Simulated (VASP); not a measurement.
OSZICAR of a VASP run on Cr (bcc, two-atom cubic cell), a finite-difference run for elastic constants (IBRION = 6):

OSZICAR:
```
...
DAV:   9    -0.204747186522E+02    0.77778E-07   -0.63362E-08  3304   0.300E-03
   5 F= -.20474719E+02 E0= -.20474717E+02  d E =-.573981E-05
       N       E                     dE             d eps       ncg     rms          rms(c)
DAV:   1    -0.208020935463E+02   -0.32737E+00   -0.92896E+00  6520   0.447E+01    0.493E+00
DAV:   2    -0.204737833558E+02    0.32831E+00   -0.23026E+00  6672   0.178E+01    0.915E-01
DAV:   3    -0.204713447320E+02    0.24386E-02   -0.32043E-02  7120   0.224E+00    0.542E-01
DAV:   4    -0.204803025989E+02   -0.89579E-02   -0.16680E-02  9472   0.121E+00    0.117E-01
DAV:   5    -0.204811185288E+02   -0.81593E-03   -0.16713E-03  8848   0.509E-01    0.688E-02
DAV:   6    -0.204815148561E+02   -0.39633E-03   -0.69177E-04  6768   0.315E-01    0.511E-02
DAV:   7    -0.204815403279E+02   -0.25472E-04   -0.16773E-04  6712   0.163E-01    0.159E-02
DAV:   8    -0.204815758652E+02   -0.35537E-04   -0.15522E-05  8536   0.475E-02    0.173E-03
DAV:   9    -0.204815776667E+02   -0.18015E-05   -0.40456E-07  7008   0.502E-03    0.197E-03
DAV:  10    -0.204815843139E+02   -0.66473E-05   -0.31044E-08  3176   0.230E-03    0.126E-03
DAV:  11    -0.204815821968E+02    0.21171E-05   -0.25644E-08  3176   0.145E-03    0.495E-04
DAV:  12    -0.204815822338E+02   -0.37011E-07   -0.44585E-09  3168   0.667E-04
   6 F= -.20481582E+02 E0= -.20481530E+02  d E =-.155570E-03
       N       E                     dE             d eps       ncg     rms          rms(c)
DAV:   1    -0.209057022886E+02   -0.42412E+00   -0.98394E+00  6440   0.430E+01    0.575E+00
DAV:   2    -0.205083733070E+02    0.39733E+00   -0.21522E+00  6648   0.181E+01    0.155E+00
DAV:   3    -0.204821931613E+02    0.26180E-01   -0.45154E-02  7800   0.244E+00    0.768E-01
DAV:   4    -0.204748667562E+02    0.73264E-02   -0.19202E-02  9912   0.114E+00    0.255E-01
DAV:   5    -0.204747305567E+02    0.13620E-03   -0.12606E-03  7520   0.496E-01    0.114E-01
DAV:   6    -0.204747222390E+02    0.83178E-05   -0.20307E-04  6728   0.185E-01    0.295E-02
DAV:   7    -0.204747194730E+02    0.27660E-05   -0.19923E-05  8528   0.502E-02    0.119E-02
DAV:   8    -0.204747186045E+02    0.86844E-06   -0.10091E-06  7728   0.835E-03    0.342E-03
DAV:   9    -0.204747185339E+02    0.70630E-07   -0.55797E-08  3280   0.280E-03
   7 F= -.20474719E+02 E0= -.20474717E+02  d E =-.576266E-05
       N       E                     dE             d eps       ncg     rms          rms(c)
DAV:   1    -0.206256351897E+02   -0.15092E+00   -0.39812E+00 16848   0.255E+01    0.302E+00
DAV:   2    -0.204986348943E+02    0.12700E+00   -0.63757E-01 17528   0.989E+00    0.886E-01
DAV:   3    -0.204875423513E+02    0.11093E-01   -0.19629E-02 21872   0.148E+00    0.388E-01
DAV:   4    -0.204851298527E+02    0.24125E-02   -0.70664E-03 26288   0.645E-01    0.152E-01
DAV:   5    -0.204850928398E+02    0.37013E-04   -0.51568E-04 20776   0.323E-01    0.526E-02
DAV:   6    -0.204850895288E+02    0.33110E-05   -0.10945E-04 18144   0.130E-01    0.153E-02
DAV:   7    -0.204850893541E+02    0.17463E-06   -0.12590E-05 24296   0.399E-02    0.778E-03
DAV:   8    -0.204850895664E+02   -0.21229E-06   -0.11002E-06 19992   0.106E-02    0.260E-03
DAV:   9    -0.204850895349E+02    0.31533E-07   -0.55437E-08  8552   0.287E-03
   8 F= -.20485090E+02 E0= -.20485240E+02  d E =0.451283E-03
       N       E                     dE             d eps       ncg     rms          rms(c)
DAV:   1    -0.205975637783E+02   -0.11247E+00   -0.22374E+00 18728   0.141E+01    0.235E+00
DAV:   2    -0.205080034497E+02    0.89560E-01   -0.14284E-01 19304   0.452E+00    0.109E+00
DAV:   3    -0.204852005711E+02    0.22803E-01   -0.85317E-02 22760   0.217E+00    0.286E-01
DAV:   4    -0.204851664952E+02    0.34076E-04   -0.40060E-03 19912   0.917E-01    0.203E-01
DAV:   5    -0.204850859437E+02    0.80552E-04   -0.31642E-04 24008   0.259E-01    0.491E-02
DAV:   6    -0.204850897643E+02   -0.38206E-05   -0.23662E-05 21624   0.550E-02    0.740E-03
DAV:   7    -0.204850895895E+02    0.17485E-06   -0.22591E-06 24944   0.177E-02    0.377E-03
DAV:   8    -0.204850895481E+02    0.41342E-07   -0.19437E-07 11872   0.557E-03
   9 F= -.20485090E+02 E0= -.20485240E+02  d E =0.451369E-03
       N       E                     dE             d eps       ncg     rms          rms(c)
DAV:   1    -0.205459170379E+02   -0.60827E-01   -0.19585E+00 17768   0.138E+01    0.142E+00
DAV:   2    -0.205059099027E+02    0.40007E-01   -0.74637E-02 20368   0.343E+00    0.744E-01
DAV:   3    -0.204868037892E+02    0.19106E-01   -0.47591E-02 23160   0.157E+00    0.217E-01
DAV:   4    -0.204858637895E+02    0.94000E-03   -0.28292E-03 23112   0.728E-01    0.935E-02
DAV:   5    -0.204851045125E+02    0.75928E-03   -0.10167E-03 24776   0.281E-01    0.149E-02
DAV:   6    -0.204850944307E+02    0.10082E-04   -0.54549E-05 20936   0.952E-02    0.896E-03
DAV:   7    -0.204850892934E+02    0.51373E-05   -0.14626E-06 23088   0.106E-02    0.177E-03
DAV:   8    -0.204850896189E+02   -0.32547E-06   -0.41853E-08  9096   0.220E-03    0.742E-04
DAV:   9    -0.204850895510E+02    0.67892E-07   -0.77972E-09  8504   0.924E-04
  10 F= -.20485090E+02 E0= -.20485240E+02  d E =0.451343E-03
       N       E                     dE             d eps       ncg     rms          rms(c)
DAV:   1    -0.205977461310E+02   -0.11266E+00   -0.22728E+00 18416   0.143E+01    0.235E+00
DAV:   2    -0.205078768358E+02    0.89869E-01   -0.14459E-01 19144   0.452E+00    0.108E+00
DAV:   3    -0.204851856841E+02    0.22691E-01   -0.83227E-02 22888   0.216E+00    0.272E-01
DAV:   4    -0.204851593613E+02    0.26323E-04   -0.38070E-03 19800   0.893E-01    0.191E-01
DAV:   5    -0.204850856966E+02    0.73665E-04   -0.28892E-04 23896   0.248E-01    0.488E-02
DAV:   6    -0.204850897787E+02   -0.40822E-05   -0.23865E-05 22072   0.532E-02    0.935E-03
DAV:   7    -0.204850896110E+02    0.16773E-06   -0.19818E-06 24560   0.161E-02    0.354E-03
DAV:   8    -0.204850895626E+02    0.48408E-07   -0.15179E-07 10176   0.466E-03
  11 F= -.20485090E+02 E0= -.20485240E+02  d E =0.451356E-03
       N       E                     dE             d eps       ncg     rms          rms(c)
DAV:   1    -0.205453607645E+02   -0.60271E-01   -0.19326E+00 17976   0.135E+01    0.140E+00
DAV:   2    -0.205062923096E+02    0.39068E-01   -0.71193E-02 19920   0.337E+00    0.738E-01
DAV:   3    -0.204868367374E+02    0.19456E-01   -0.44177E-02 22888   0.159E+00    0.207E-01
DAV:   4    -0.204859129610E+02    0.92378E-03   -0.25934E-03 22480   0.685E-01    0.982E-02
DAV:   5    -0.204851053513E+02    0.80761E-03   -0.98490E-04 24744   0.268E-01    0.163E-02
DAV:   6    -0.204850933262E+02    0.12025E-04   -0.53447E-05 22008   0.943E-02    0.106E-02
DAV:   7    -0.204850894798E+02    0.38464E-05   -0.12146E-06 22160   0.103E-02    0.295E-03
DAV:   8    -0.204850894742E+02    0.55684E-08   -0.63886E-08  9056   0.264E-03
  12 F= -.20485089E+02 E0= -.20485240E+02  d E =0.451364E-03
       N       E                     dE             d eps       ncg     rms          rms(c)
DAV:   1    -0.205975203421E+02   -0.11243E+00   -0.22661E+00 18000   0.145E+01    0.235E+00
DAV:   2    -0.205080384349E+02    0.89482E-01   -0.14224E-01 18976   0.452E+00    0.109E+00
DAV:   3    -0.204852073801E+02    0.22831E-01   -0.84477E-02 22808   0.217E+00    0.275E-01
DAV:   4    -0.204851631318E+02    0.44248E-04   -0.38871E-03 20032   0.905E-01    0.192E-01
DAV:   5    -0.204850858075E+02    0.77324E-04   -0.29172E-04 23912   0.250E-01    0.471E-02
DAV:   6    -0.204850897314E+02   -0.39238E-05   -0.22227E-05 21936   0.528E-02    0.836E-03
DAV:   7    -0.204850895956E+02    0.13578E-06   -0.18964E-06 24576   0.157E-02    0.325E-03
DAV:   8    -0.204850895550E+02    0.40589E-07   -0.14726E-07 10232   0.467E-03
  13 F= -.20485090E+02 E0= -.20485240E+02  d E =0.451378E-03
       N       E                     dE             d eps       ncg     rms          rms(c)
DAV:   1    -0.204928792151E+02   -0.77896E-02   -0.24298E+00  8040   0.396E+01    0.859E-01
DAV:   2    -0.205026837324E+02   -0.98045E-02   -0.31374E-01  6368   0.707E+00    0.522E-01
DAV:   3    -0.204878512444E+02    0.14832E-01   -0.29950E-02  8792   0.192E+00    0.133E-01
DAV:   4    -0.204859543505E+02    0.18969E-02   -0.37955E-03  9264   0.546E-01    0.466E-02
DAV:   5    -0.204858819981E+02    0.72352E-04   -0.13459E-04  8096   0.203E-01    0.155E-02
DAV:   6    -0.204858780543E+02    0.39438E-05   -0.82553E-06  7224   0.382E-02    0.862E-03
DAV:   7    -0.204858747578E+02    0.32965E-05   -0.77028E-07  8096   0.182E-02    0.101E-03
DAV:   8    -0.204858748615E+02   -0.10373E-06   -0.70741E-08  3328   0.359E-03    0.310E-04
DAV:   9    -0.204858748645E+02   -0.29263E-08   -0.14559E-08  3264   0.165E-03
  14 F= -.20485875E+02 E0= -.20485862E+02  d E =-.382650E-04
       N       E                     dE             d eps       ncg     rms          rms(c)
DAV:   1    -0.204366872629E+02    0.49188E-01   -0.45997E+00  8176   0.623E+01    0.387E-01
DAV:   2    -0.204856728263E+02   -0.48986E-01   -0.49771E-01  6296   0.804E+00    0.234E-01
DAV:   3    -0.204861985826E+02   -0.52576E-03   -0.12919E-02  9456   0.130E+00    0.142E-01
DAV:   4    -0.204858870207E+02    0.31156E-03   -0.12078E-03  8912   0.695E-01    0.279E-02
DAV:   5    -0.204858796027E+02    0.74180E-05   -0.13310E-04  6560   0.184E-01    0.141E-02
DAV:   6    -0.204858749634E+02    0.46393E-05   -0.17184E-05  9624   0.816E-02    0.414E-03
DAV:   7    -0.204858748886E+02    0.74725E-07   -0.15961E-06  6472   0.167E-02    0.183E-03
DAV:   8    -0.204858748507E+02    0.37894E-07   -0.95664E-08  3408   0.493E-03
  15 F= -.20485875E+02 E0= -.20485862E+02  d E =-.383078E-04
```

**Question.** Which electronic solver shows in the log?

**Answer.** It is blocked Davidson (ALGO = Normal, or the opening steps of other solvers). The INCAR had ALGO = Normal.

**Question.** How was spin treated?

**Answer.** Without spin polarisation: there is no mag entry.

**Question.** Can the final energy be trusted as converged?

**Answer.** Self-consistency was reached, but the last energy is that of a step with one atom displaced in the finite-difference series, not of the relaxed crystal. It stopped with EDIFF = 1E-7, NELM = 100 (PBEsol GGA, plane waves, VASP's PBE PAW potentials (set 64)).

The crystal is bcc Cr, without magnetic order. It was relaxed first, which changed the volume by -7 %. The run is not spin-polarised, so no magnetic state was tried.
